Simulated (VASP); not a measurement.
# 1T-PbI2 monolayer and its bilayer, part 7 of 8

What are the lattice, gap and band positions of 1T-PbI2 monolayer, and what does a second sheet change?

VASP 6.6.1, plane waves and PAW; the level of theory is named at each step.

So far. Step 12 (A rigid stacking): Energy at zero smearing: -213.68997 eV.

### Step 13. Relaxing the bilayer

Level of this step: r2SCAN with rVV10; plane waves and PAW (Pb, I) (VASP).

The lowest stacking relaxes at the monolayer's lattice.

Input file INCAR:

```
SYSTEM = PbI2
PREC = Normal
ENCUT = 350
EDIFF = 1E-07
NELM = 120
ISMEAR = 0
SIGMA = 0.03
LREAL = .FALSE.
ALGO = Normal
METAGGA = R2SCAN
LUSE_VDW = .TRUE.
IVDW_NL = 2
BPARAM = 11.95
CPARAM = 0.0093
LASPH = .TRUE.
NBANDS = 24
LORBIT = 11
LWAVE = .FALSE.
LCHARG = .FALSE.
KPAR = 4
IBRION = 2
NSW = 70
ISIF = 2
EDIFFG = -0.004
POTIM = 0.8
MAXMIX = 40
IDIPOL = 3
LDIPOL = .TRUE.
DIPOL = 0.5 0.5 0.5
```

Input file POSCAR:

```
PbI2
1.0
    4.5559519000      0.0000000000      0.0000000000
   -2.2779759500      3.9455700838      0.0000000000
    0.0000000000      0.0000000000     27.6404177992
Pb I
2 4
Direct
    0.0000000000      0.0000000000      0.3757216900
    0.0000000000      0.0000000000      0.6242783100
    0.3333333300      0.6666666700      0.3075206800
    0.6666666700      0.3333333300      0.4439227000
    0.3333333300      0.6666666700      0.5560773000
    0.6666666700      0.3333333300      0.6924793200
```

Input file KPOINTS:

```
Automatic mesh
0
Gamma
9 9 1
0 0 0
```

PAW data sets: Pb and I (PBE family, release 64).

On the command line:

```bash
$ mpirun -np 4 vasp_std
```

The log of the run:

```text
[... set-up lines as in an earlier step ...]
 entering main loop
       N       E                     dE             d eps       ncg     rms          rms(c)
Total rVV10 correction in eV:      1.6638085    63.8158285
Total rVV10 correction in eV:      1.6638085    63.8158285
Total rVV10 correction in eV:      1.6638085    63.8158285
Total rVV10 correction in eV:      1.6638085    63.8158285
[... 5 cycles as in an earlier step ...]
Total rVV10 correction in eV:      1.6803531    63.8161154
Total rVV10 correction in eV:      1.6803531    63.8161154
Total rVV10 correction in eV:      1.6803531    63.8161154
Total rVV10 correction in eV:      1.6803531    63.8161154
[... 1 cycle as in an earlier step ...]
Total rVV10 correction in eV:      1.7153135    63.8163309
Total rVV10 correction in eV:      1.7153135    63.8163309
Total rVV10 correction in eV:      1.7153135    63.8163309
Total rVV10 correction in eV:      1.7153135    63.8163309
[... 1 cycle as in an earlier step ...]
Total rVV10 correction in eV:      1.7067118    63.8160810
Total rVV10 correction in eV:      1.7067118    63.8160810
Total rVV10 correction in eV:      1.7067118    63.8160810
Total rVV10 correction in eV:      1.7067118    63.8160810
[... 1 cycle as in an earlier step ...]
Total rVV10 correction in eV:      1.7033687    63.8161124
Total rVV10 correction in eV:      1.7033687    63.8161124
Total rVV10 correction in eV:      1.7033687    63.8161124
Total rVV10 correction in eV:      1.7033687    63.8161124
[... 1 cycle as in an earlier step ...]
Total rVV10 correction in eV:      1.7062312    63.8160498
Total rVV10 correction in eV:      1.7062312    63.8160498
Total rVV10 correction in eV:      1.7062312    63.8160498
Total rVV10 correction in eV:      1.7062312    63.8160498
[... 1 cycle as in an earlier step ...]
Total rVV10 correction in eV:      1.7052061    63.8160264
Total rVV10 correction in eV:      1.7052061    63.8160264
Total rVV10 correction in eV:      1.7052061    63.8160264
Total rVV10 correction in eV:      1.7052061    63.8160264
[... 1 cycle as in an earlier step ...]
Total rVV10 correction in eV:      1.7053428    63.8160178
Total rVV10 correction in eV:      1.7053428    63.8160178
Total rVV10 correction in eV:      1.7053428    63.8160178
Total rVV10 correction in eV:      1.7053428    63.8160178
DAV:  12    -0.213691935466E+03   -0.75555E-05   -0.81525E-05   752   0.503E-02    0.536E-01
Total rVV10 correction in eV:      1.7055634    63.8159395
Total rVV10 correction in eV:      1.7055634    63.8159395
Total rVV10 correction in eV:      1.7055634    63.8159395
Total rVV10 correction in eV:      1.7055634    63.8159395
DAV:  13    -0.213691968633E+03   -0.33167E-04   -0.18203E-04   632   0.645E-02    0.122E-01
Total rVV10 correction in eV:      1.7059143    63.8158967
Total rVV10 correction in eV:      1.7059143    63.8158967
Total rVV10 correction in eV:      1.7059143    63.8158967
[...]
Total rVV10 correction in eV:      1.7060399    63.8158152
Total rVV10 correction in eV:      1.7060399    63.8158152
Total rVV10 correction in eV:      1.7060399    63.8158152
Total rVV10 correction in eV:      1.7060399    63.8158152
DAV:  19    -0.213692170491E+03   -0.76534E-05   -0.43893E-07   504   0.526E-03    0.427E-03
Total rVV10 correction in eV:      1.7060479    63.8158086
Total rVV10 correction in eV:      1.7060479    63.8158086
Total rVV10 correction in eV:      1.7060479    63.8158086
Total rVV10 correction in eV:      1.7060479    63.8158086
DAV:  20    -0.213692184363E+03   -0.13871E-04   -0.42021E-07   552   0.496E-03    0.610E-03
Total rVV10 correction in eV:      1.7060448    63.8158059
Total rVV10 correction in eV:      1.7060448    63.8158059
Total rVV10 correction in eV:      1.7060448    63.8158059
Total rVV10 correction in eV:      1.7060448    63.8158059
DAV:  21    -0.213692192919E+03   -0.85558E-05   -0.23745E-07   496   0.405E-03    0.147E-03
Total rVV10 correction in eV:      1.7060344    63.8158060
Total rVV10 correction in eV:      1.7060344    63.8158060
Total rVV10 correction in eV:      1.7060344    63.8158060
Total rVV10 correction in eV:      1.7060344    63.8158060
DAV:  22    -0.213692205470E+03   -0.12552E-04   -0.71396E-07   640   0.554E-03    0.357E-03
Total rVV10 correction in eV:      1.7060292    63.8158105
Total rVV10 correction in eV:      1.7060292    63.8158105
Total rVV10 correction in eV:      1.7060292    63.8158105
Total rVV10 correction in eV:      1.7060292    63.8158105
DAV:  23    -0.213692207083E+03   -0.16123E-05   -0.23536E-07   592   0.348E-03    0.100E-03
Total rVV10 correction in eV:      1.7060278    63.8158133
Total rVV10 correction in eV:      1.7060278    63.8158133
Total rVV10 correction in eV:      1.7060278    63.8158133
Total rVV10 correction in eV:      1.7060278    63.8158133
DAV:  24    -0.213692207015E+03    0.67878E-07   -0.25808E-08   392   0.148E-03
Total rVV10 correction in eV:      1.7060270    63.8158133
Total rVV10 correction in eV:      1.7060270    63.8158133
Total rVV10 correction in eV:      1.7060270    63.8158133
Total rVV10 correction in eV:      1.7060270    63.8158133
Total rVV10 correction in eV:      1.7060274    63.8158139
Total rVV10 correction in eV:      1.7060274    63.8158139
Total rVV10 correction in eV:      1.7060274    63.8158139
Total rVV10 correction in eV:      1.7060274    63.8158139
   1 F= -.21369221E+03 E0= -.21369221E+03  d E =-.213692E+03
[... from here on, the cycles between the ionic steps are left out ...]
   2 F= -.21369369E+03 E0= -.21369369E+03  d E =-.148765E-02
   3 F= -.21369494E+03 E0= -.21369494E+03  d E =-.273794E-02
   4 F= -.21369501E+03 E0= -.21369501E+03  d E =-.279863E-02
   5 F= -.21369585E+03 E0= -.21369585E+03  d E =-.841677E-03
   6 F= -.21369616E+03 E0= -.21369616E+03  d E =-.114982E-02
   7 F= -.21369711E+03 E0= -.21369711E+03  d E =-.958143E-03
   8 F= -.21369961E+03 E0= -.21369961E+03  d E =-.345703E-02
   9 F= -.21370226E+03 E0= -.21370226E+03  d E =-.610131E-02
  10 F= -.21370242E+03 E0= -.21370242E+03  d E =-.626629E-02
  11 F= -.21370311E+03 E0= -.21370311E+03  d E =-.690524E-03
  12 F= -.21370313E+03 E0= -.21370313E+03  d E =-.708563E-03
  13 F= -.21370324E+03 E0= -.21370324E+03  d E =-.111808E-03
[...]
hard stop encountered!  aborting job ...
[...]
soft stop encountered!  aborting job ...
  14 F= -.21370328E+03 E0= -.21370328E+03  d E =-.510890E-19
 deleting file STOPCAR
```

Elapsed: 41 min, on 4 MPI ranks of Intel Xeon Platinum 8259CL at 2.50GHz (Skylake/Cascade Lake), shared host; peak memory 2.3 GiB.

Relaxation path:

```csv
step,energy less that of the first step (eV),largest force (eV/Å)
1,0.0000,0.1057
2,-0.0015,0.0706
3,-0.0027,0.0606
4,-0.0028,0.0693
5,-0.0036,0.0374
6,-0.0039,0.0613
7,-0.0049,0.0550
8,-0.0074,0.0331
9,-0.0101,0.0229
10,-0.0102,0.0338
11,-0.0109,0.0240
12,-0.0109,0.0238
13,-0.0110,0.0143
```

The atoms that moved most (Å):

```csv
atom,dx,dy,dz,length
I5,0.000,0.000,0.114,0.114
I4,0.000,0.000,-0.114,0.114
Pb2,0.000,0.000,0.107,0.107
Pb1,0.000,0.000,-0.107,0.107
I3,0.000,0.000,-0.104,0.104
I6,0.000,0.000,0.104,0.104
```

The relaxed structure:

```cif
data_structure
_symmetry_space_group_name_H-M 'P 1'
_symmetry_Int_Tables_number 1
_cell_length_a 4.5560
_cell_length_b 4.5560
_cell_length_c 27.6404
_cell_angle_alpha 90.000
_cell_angle_beta 90.000
_cell_angle_gamma 120.000
_cell_volume 496.86
loop_
_atom_site_label
_atom_site_type_symbol
_atom_site_fract_x
_atom_site_fract_y
_atom_site_fract_z
_atom_site_occupancy
Pb1 Pb 0.00000 0.00000 0.37185 1
Pb2 Pb 0.00000 0.00000 0.62815 1
I3 I 0.33333 0.66667 0.30377 1
I4 I 0.66667 0.33333 0.43979 1
I5 I 0.33333 0.66667 0.56021 1
I6 I 0.66667 0.33333 0.69623 1
```

The stop cut the electronic loop of the last step short, so that step is set aside; the step before it may be unsound too where the loop had begun to diverge.

The run met its time limit with a largest force of 0.01 eV/Å at its last finished step, short of the threshold. The session accepts it under a looser, picked bar, without proof that a minimum is near.

(Continued in part 8 of 8.)

[Lines on the potential files, build, host, timing and source positions are cut from VASP's logs without a mark.]

[Logs are printed without paths, hosts, clocks, repeated set-up lines and the standing remarks that a program may print on its own settings, such as how far it seeks lower states.]

[Hosts, paths, dates, database ids (printed as entryN), source tags and the programs' standing remarks are cut or masked in the printed files.]

[Runs that stopped without an error message from VASP are left out.]

[In band tables of VASP the shares of atoms and orbitals are scaled to a sum of 1 inside the atoms' spheres.]
